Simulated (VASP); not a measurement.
# H4IN (P4/mmm) in VASP: a series of runs

One crystal, H4IN, is run at these levels: PBEsol; tasks: single point.

Everything below comes from runs of VASP 6.6.1. Logs are shortened: lines on timing, memory, paths and dates and some standing lists are left out, and cuts for length are marked.

## (1) The crystal as given

The structure is tetragonal, space group P4/mmm (No. 123). Conventional cell: a = 3.179 Å, b = 3.179 Å, c = 6.259 Å, α = 90.00°, β = 90.00°, γ = 90.00°. H (site symmetry mmm) has 2 N at 1.59 Å as nearest neighbours. Around H (site symmetry 4mm) lie 1 N at 1.02 Å. I (site symmetry 4/mmm) has 16 H at 3.08 to 3.51 Å and 4 I at 3.18 Å as nearest neighbours. N (site symmetry 4/mmm) is surrounded by 2 H at 1.02 Å.

The cell was built by a generator and needn't be a form met in nature.

## (2) Single point, PBEsol

INCAR reads:

```
PREC = Accurate ; ENCUT = 520
EDIFF = 1E-7 ; ISMEAR = 0
SIGMA = 0.1 ; LREAL = F
LASPH = T ; NELM = 60
ALGO = Normal ; ISIF = 2
LWAVE = F ; LCHARG = T
GGA = PS ; LELF = T
LVHAR = T ; NBANDS = 17
```

KPOINTS reads:

```
Automatic mesh
0
Gamma
  4 4 4
```

POSCAR reads:

```
H4IN
1.0
    3.1793362328      0.0000000000      0.0000000000
    0.0000000000      3.1793362328      0.0000000000
    0.0000000000      0.0000000000      6.2590326247
H I N
4 1 1
Direct
    0.5000000000      0.0000000000      0.0000000000
    0.0000000000      0.5000000000      0.0000000000
    0.0000000000      0.0000000000      0.1625150583
    0.0000000000      0.0000000000      0.8374849417
    0.5000000000      0.5000000000      0.5000000000
    0.0000000000      0.0000000000      0.0000000000
```

Potentials or basis: VASP PAW PBE potentials, release 64 (H, I, N).

On the command line:

```
cat potpaw_PBE.64/H/POTCAR potpaw_PBE.64/I/POTCAR potpaw_PBE.64/N/POTCAR > POTCAR
mpirun -np 1 vasp_std > vasp.out
```

OUTCAR:

```text
PREC = Accurate
   ENCUT = 520
   EDIFF = 1E-7
   ISMEAR = 0
   LREAL = F
   LASPH = T
   NELM = 60
   ISIF = 2
   GGA = PS

 ion  position               nearest neighbor table
   1  0.500  0.000  0.000-
   2  0.000  0.500  0.000-
   3  0.000  0.000  0.163-   6 1.02
   4  0.000  0.000  0.837-   6 1.02
   5  0.500  0.500  0.500-
   6  0.000  0.000  0.000-   3 1.02   4 1.02

  LATTYP: Found a simple tetragonal cell.
 ALAT       =     3.1793362328
 C/A-ratio  =     1.9686601751

  Lattice vectors:

 A1 = (   3.1793362328,   0.0000000000,   0.0000000000)
 A2 = (   0.0000000000,   3.1793362328,   0.0000000000)
 A3 = (   0.0000000000,   0.0000000000,   6.2590326247)

Analysis of symmetry for initial positions (statically):
=====================================================================
 Subroutine PRICEL returns:
 Original cell was already a primitive cell.

 Routine SETGRP: Setting up the symmetry group for a
 simple tetragonal supercell.

 Subroutine GETGRP returns: Found 16 space group operations
 (whereof 16 operations were pure point group operations)
 out of a pool of 16 trial point group operations.

The static configuration has the point symmetry D_4h.

Analysis of symmetry for dynamics (positions and initial velocities):
=====================================================================
 Subroutine PRICEL returns:
 Original cell was already a primitive cell.

 Routine SETGRP: Setting up the symmetry group for a
 simple tetragonal supercell.

 Subroutine GETGRP returns: Found 16 space group operations
 (whereof 16 operations were pure point group operations)
 out of a pool of 16 trial point group operations.

The dynamic configuration has the point symmetry D_4h.

 Subroutine INISYM returns: Found 16 space group operations
 (whereof 16 operations are pure point group operations),
 and found     1 'primitive' translations

----------------------------------------------------------------------------------------

                                     Primitive cell

  volume of cell :      63.2674

  direct lattice vectors                    reciprocal lattice vectors
     3.179336233  0.000000000  0.000000000     0.314531061  0.000000000  0.000000000
     0.000000000  3.179336233  0.000000000     0.000000000  0.314531061  0.000000000
     0.000000000  0.000000000  6.259032625     0.000000000  0.000000000  0.159769099

  length of vectors
     3.179336233  3.179336233  6.259032625     0.314531061  0.314531061  0.159769099

  position of ions in fractional coordinates (direct lattice)
     0.500000000  0.000000000  0.000000000
     0.000000000  0.500000000  0.000000000
     0.000000000  0.000000000  0.162515058
     0.000000000  0.000000000  0.837484942
     0.500000000  0.500000000  0.500000000
     0.000000000  0.000000000  0.000000000

  ion indices of the primitive-cell ions
   primitive index   ion index
                 1           1
                 2           2
                 3           3
                 4           4
                 5           5
                 6           6

----------------------------------------------------------------------------------------

 KPOINTS: Automatic mesh

Automatic generation of k-mesh.
 Grid dimensions read from file:
 generate k-points for:    4    4    4

 Generating k-lattice:

  Cartesian coordinates                     Fractional coordinates (reciprocal lattice)
     0.078632765  0.000000000  0.000000000     0.250000000  0.000000000  0.000000000
     0.000000000  0.078632765  0.000000000     0.000000000  0.250000000  0.000000000
     0.000000000  0.000000000  0.039942275     0.000000000  0.000000000  0.250000000

  Length of vectors
     0.078632765  0.078632765  0.039942275

  Shift w.r.t. Gamma in fractional coordinates (k-lattice)
     0.000000000  0.000000000  0.000000000

 Subroutine IBZKPT returns following result:
 ===========================================

 Found     18 irreducible k-points:

 Following reciprocal coordinates:
            Coordinates               Weight
  0.000000  0.000000  0.000000      1.000000
  0.250000  0.000000  0.000000      4.000000
  0.500000  0.000000  0.000000      2.000000
  0.250000  0.250000  0.000000      4.000000
  0.500000  0.250000  0.000000      4.000000
  0.500000  0.500000  0.000000      1.000000
[... 10 lines left out ...]
  0.500000  0.250000  0.500000      4.000000
  0.500000  0.500000  0.500000      1.000000
   k-points           NKPTS =     18   k-points in BZ     NKDIM =     18   number of bands    NBANDS=     17
   number of dos      NEDOS =    301   number of ions     NIONS =      6
   total plane-waves  NPLWV =  27648
   dimension x,y,z NGX =    24 NGY =   24 NGZ =   48
   dimension x,y,z NGXF=    48 NGYF=   48 NGZF=   96
   ions per type =               4   1   1
   NGX,Y,Z   is equivalent  to a cutoff of  12.55, 12.55, 12.75 a.u.
   NGXF,Y,Z  is equivalent  to a cutoff of  25.10, 25.10, 25.50 a.u.
 SYSTEM =  unknown system
   PREC   = accura    normal or accurate (medium, high low for compatibility)
   ISTART =      0    job   : 0-new  1-cont  2-samecut
   ICHARG =      2    charge: 1-file 2-atom 10-const
   ISPIN  =      1    spin polarized calculation?
   LNONCOLLINEAR =      F non collinear calculations
   LSORBIT =      F    spin-orbit coupling
   LASPH  =      T    aspherical Exc in radial PAW
   ENCUT  =  520.0 eV  38.22 Ry    6.18 a.u.   5.91  5.91 11.64*2*pi/ulx,y,z
   NELM   =     60;   NELMIN=  2; NELMDL= -5     # of ELM steps
   EDIFF  = 0.1E-06   stopping-criterion for ELM
   LREAL  =      F    real-space projection
   EDIFFG = 0.1E-05   stopping-criterion for IOM
   NSW    =      0    number of steps for IOM
   IBRION =     -1    ionic relax: 0-MD 1-quasi-New 2-CG
   NFREE  =      0    steps in history (QN), initial steepest desc. (CG)
   ISIF   =      2    stress and relaxation
   ISYM   =      2    0-nonsym 1-usesym 2-fastsym
   POTIM  = 0.5000    time-step for ionic-motion
   TEBEG  =    0.0;   TEEND  =   0.0 temperature during run
   PSTRESS=    0.0 pullay stress
   NELECT =      16.0000    total number of electrons
   NUPDOWN=      -1.0000    fix difference up-down
   EMIN   =  10.00;   EMAX   =-10.00  energy-range for DOS
   EFERMI =   0.00;   METHOD = LEGACY
   ISMEAR =     0;   SIGMA  =   0.10  broadening in eV -4-tet -1-fermi 0-gaus
   EFERMI_NEDOS =   21; number of points for ismear=-14 and -15
   IALGO  =     38    algorithm
   IMIX   =      4    mixing-type and parameters
     AMIX     =   0.40;   BMIX     =  1.00
     AMIX_MAG =   1.60;   BMIX_MAG =  1.00
  volume/ion in A,a.u.               =      10.54        71.16
  Fermi-wavevector in a.u.,A,eV,Ry     =   1.035273  1.956382 14.582584  1.071790
  Thomas-Fermi vector in A             =   2.169608
   LORBIT       =      0    0 simple, 1 ext, 2 COOP (PROOUT), +10 PAW based schemes
   GGA     = PS    functional components
   LHFCALC =     F    Hartree Fock is set to
   AEXX    =    0.0000 exact exchange contribution
   IVDW    =     0    specifies the selected vdW correction
   LEPSILON=     F    determine dielectric tensor
   LRPA    =     F    only Hartree local field effects (RPA)
 non-spin polarized calculation
 Gauss-broadening in eV      SIGMA  =   0.10
  energy-cutoff  :      520.00
  volume of cell :       63.27
 maximum number of plane-waves:      1728
 NGX is ok and might be reduce to    24
   NGX = 11   NGY = 11   NGZ = 23

 number of electron      15.9999995 magnetization

 Free energy of the ion-electron system (eV)
  ---------------------------------------------------
  ext. energy  EPLUGINS =         0.00000000
  ---------------------------------------------------
  free energy    TOTEN  =       -21.21916282 eV

  energy without entropy =      -21.20598159  energy(sigma->0) =      -21.21257220

 E-fermi :   4.5251     XC(G=0):  -9.2482

 val. band max:        4.2455789728   @ k =   0.2500   0.0000   0.5000
 cond. band min:       4.5687108660   @ k =   0.5000   0.0000   0.5000
 fundamental gap:      0.3231318932
 Fermi energy:         4.5250953686

 k-point     1 :       0.0000    0.0000    0.0000
  band No.  band energies     occupation
      1     -14.4192      2.00000
      2     -10.7484      2.00000
      3      -6.7881      2.00000
      4      -0.0766      2.00000
      5       0.8858      2.00000
      6       0.8858      2.00000
[... 9 lines left out ...]
     16      15.1224      0.00000
     17      15.1224      0.00000

 k-point     2 :       0.2500    0.0000    0.0000
  band No.  band energies     occupation
      1     -14.1348      2.00000
      2     -10.1463      2.00000
      3      -6.6088      2.00000
      4      -2.1545      2.00000
      5       0.2016      2.00000
      6       0.3284      2.00000
[... 9 lines left out ...]
     16      15.9139      0.00000
     17      16.3197      0.00000

 k-point     3 :       0.5000    0.0000    0.0000
  band No.  band energies     occupation
      1     -13.8110      2.00000
      2      -9.3190      2.00000
      3      -6.4195      2.00000
      4      -3.7483      2.00000
      5      -2.4419      2.00000
      6       0.8434      2.00000
[... 9 lines left out ...]
     16      14.6134      0.00000
     17      15.3963      0.00000

 k-point     4 :       0.2500    0.2500    0.0000
  band No.  band energies     occupation
      1     -13.8603      2.00000
      2      -9.5350      2.00000
      3      -6.4599      2.00000
      4      -1.9721      2.00000
      5      -1.8749      2.00000
      6       0.7512      2.00000
[... 9 lines left out ...]
     16      13.3300      0.00000
     17      16.3445      0.00000

 k-point     5 :       0.5000    0.2500    0.0000
  band No.  band energies     occupation
      1     -13.5486      2.00000
      2      -8.6892      2.00000
      3      -6.3042      2.00000
      4      -3.5141      2.00000
      5      -2.0214      2.00000
      6      -1.4537      2.00000
[... 9 lines left out ...]
     16      13.7537      0.00000
     17      15.2660      0.00000

 k-point     6 :       0.5000    0.5000    0.0000
  band No.  band energies     occupation
      1     -13.2516      2.00000
      2      -7.8014      2.00000
      3      -6.1845      2.00000
      4      -3.3149      2.00000
      5      -3.3149      2.00000
      6      -0.8943      2.00000
[... 9 lines left out ...]
     16      11.6360      0.00000
     17      16.5884      0.00000
[... 161 lines left out ...]
 k-point    15 :       0.5000    0.0000    0.5000
  band No.  band energies     occupation
      1     -13.8076      2.00000
      2      -9.3055      2.00000
      3      -6.5006      2.00000
      4      -3.8939      2.00000
      5      -2.1922      2.00000
      6       1.1579      2.00000
[... 9 lines left out ...]
     16      14.6141      0.00000
     17      14.8195      0.00000

 k-point    16 :       0.2500    0.2500    0.5000
  band No.  band energies     occupation
      1     -13.8522      2.00000
      2      -9.5954      2.00000
      3      -6.3559      2.00000
      4      -2.1188      2.00000
      5      -1.8394      2.00000
      6       0.7765      2.00000
[... 9 lines left out ...]
     16      13.7206      0.00000
     17      15.9524      0.00000

 k-point    17 :       0.5000    0.2500    0.5000
  band No.  band energies     occupation
      1     -13.5464      2.00000
      2      -8.6784      2.00000
      3      -6.3507      2.00000
      4      -3.5979      2.00000
      5      -1.6858      2.00000
      6      -1.6683      2.00000
[... 9 lines left out ...]
     16      12.9809      0.00000
     17      13.6751      0.00000

 k-point    18 :       0.5000    0.5000    0.5000
  band No.  band energies     occupation
      1     -13.2508      2.00000
      2      -7.7986      2.00000
      3      -6.1967      2.00000
      4      -3.2647      2.00000
      5      -3.2647      2.00000
      6      -1.0151      2.00000
[... 9 lines left out ...]
     16      12.2058      0.00000
     17      12.2058      0.00000

------------------------ aborting loop because EDIFF is reached ----------------------------------------

  FORCE on cell =-STRESS in cart. coord.  units (eV):
  Direction    XX          YY          ZZ          XY          YZ          ZX
  --------------------------------------------------------------------------------------
  -------------------------------------------------------------------------------------
  Total       -0.1454605     -0.1454605     -0.0751679      0.0000000      0.0000000      0.0000000
  in kB       -3.6836262     -3.6836262     -1.9035438      0.0000000      0.0000000      0.0000000
  external PRESSURE =      -3.0902654 kB  Pullay stress =       0.0000000 kB

 VOLUME and BASIS-vectors are now :
 -----------------------------------------------------------------------------
  energy-cutoff  :      520.00
  volume of cell :       63.27
      direct lattice vectors                 reciprocal lattice vectors
     3.179336233  0.000000000  0.000000000     0.314531061  0.000000000  0.000000000
     0.000000000  3.179336233  0.000000000     0.000000000  0.314531061  0.000000000
     0.000000000  0.000000000  6.259032625     0.000000000  0.000000000  0.159769099

 POSITION                                       TOTAL-FORCE (eV/Angst)
 -----------------------------------------------------------------------------------
      1.58967      0.00000      0.00000         0.000000     -0.000000      0.000000
      0.00000      1.58967      0.00000         0.000000     -0.000000      0.000000
      0.00000      0.00000      1.01719         0.000000      0.000000     -0.006775
      0.00000      0.00000      5.24185         0.000000     -0.000000      0.006775
      1.58967      1.58967      3.12952         0.000000     -0.000000      0.000000
      0.00000      0.00000      0.00000         0.000000     -0.000000      0.000000
 -----------------------------------------------------------------------------------
    total drift:                               -0.000000      0.000000      0.000000

  FREE ENERGIE OF THE ION-ELECTRON SYSTEM (eV)
  ---------------------------------------------------
  free  energy   TOTEN  =       -21.2191628193 eV

  energy  without entropy=      -21.2059815863  energy(sigma->0) =      -21.21257220
```

It took 30 s on 1 thread of Intel Xeon Platinum 8259CL at 2.50GHz (Skylake/Cascade Lake), shared host; peak memory 0.18 GiB.

Results:

```yaml
Free_energy: -21.2192 eV
Pressure: -0.3 GPa
Largest_force: 0.007 eV/Å
Band_gap_on_the_k_mesh: none (metal or under the smearing width)
```

Forces on the atoms (eV/Å):
```
H    0.000  0.000  0.000
H    0.000  0.000  0.000
H    0.000  0.000 -0.007
H    0.000  0.000  0.007
I    0.000  0.000  0.000
N    0.000  0.000  0.000
```

Stress tensor (GPa, compression positive):
```
-0.37  0.00  0.00
 0.00 -0.37  0.00
 0.00  0.00 -0.19
```

Caveat: the k mesh is coarse (spacing up to 0.49 Å⁻¹), so the values aren't converged; the PAW data sets were made with another functional, which shifts forces and pressure a little.

## (3) Single point, PBEsol

This run uses another cell than the first one, of 10.25 Å³/atom, 0.972 times its volume.

INCAR reads:

```
  PREC = Accurate
  ENCUT = 520
  EDIFF = 1E-7
  ISMEAR = 0
  SIGMA = 0.1
  LREAL = False
  LASPH = True
  NELM = 80
  ALGO = Normal
  ISIF = 2
  LWAVE = False
  LCHARG = False
  GGA = PS
  NBANDS = 17
```

KPOINTS reads:

```
regular mesh
0
Gamma
  6 6 4
```

POSCAR reads:

```
H4IN
1.0
    3.1757199210      0.0000000000      0.0000000000
    0.0000000000      3.1757199210      0.0000000000
    0.0000000000      0.0000000000      6.0978535224
H I N
4 1 1
Direct
    0.5000000000      0.0000000000      0.0000000000
    0.0000000000      0.5000000000      0.0000000000
    0.0000000000      0.0000000000      0.1681908891
    0.0000000000      0.0000000000      0.8318091109
    0.5000000000      0.5000000000      0.5000000000
    0.0000000000      0.0000000000      0.0000000000
```

Potentials or basis: VASP PAW PBE potentials, release 64 (H, I, N).

On the command line:

```
cat potpaw_PBE.64/H/POTCAR potpaw_PBE.64/I/POTCAR potpaw_PBE.64/N/POTCAR > POTCAR
mpirun -np 1 vasp_std > vasp.out
```

It took 35 s on 1 thread of Intel Xeon Platinum 8259CL at 2.50GHz (Skylake/Cascade Lake), shared host; peak memory 0.18 GiB.

The run converged. Its results:

```
Free energy            : -21.2201 eV
Pressure               : -0.3 GPa
Band gap on the k mesh : none (metal or under the smearing width)
```

Levels at points of the mesh, in eV from the Fermi level:
```tsv
k point	band 6	band 7	band 8	band 9	band 10	band 11
(0.00, 0.00, 0.00)	-3.81	-1.43	0.00	0.00	0.04	2.27
(0.50, 0.00, 0.00)	-3.54	-3.41	-0.04	1.12	3.43	4.25
(0.50, 0.50, 0.00)	-5.03	-5.03	-1.84	0.97	4.09	4.33
(0.00, 0.00, 0.50)	-3.80	-1.16	-0.05	-0.05	0.05	4.63
(0.50, 0.00, 0.50)	-3.54	-2.92	-0.06	1.13	1.39	4.83
(0.50, 0.50, 0.50)	-5.17	-5.17	-2.03	2.11	3.47	5.40
```

Caveat: the PAW data sets were made with another functional, which shifts forces and pressure a little. Spin-orbit coupling is left out, which matters for the levels of I.

[end of part 1 of 2]
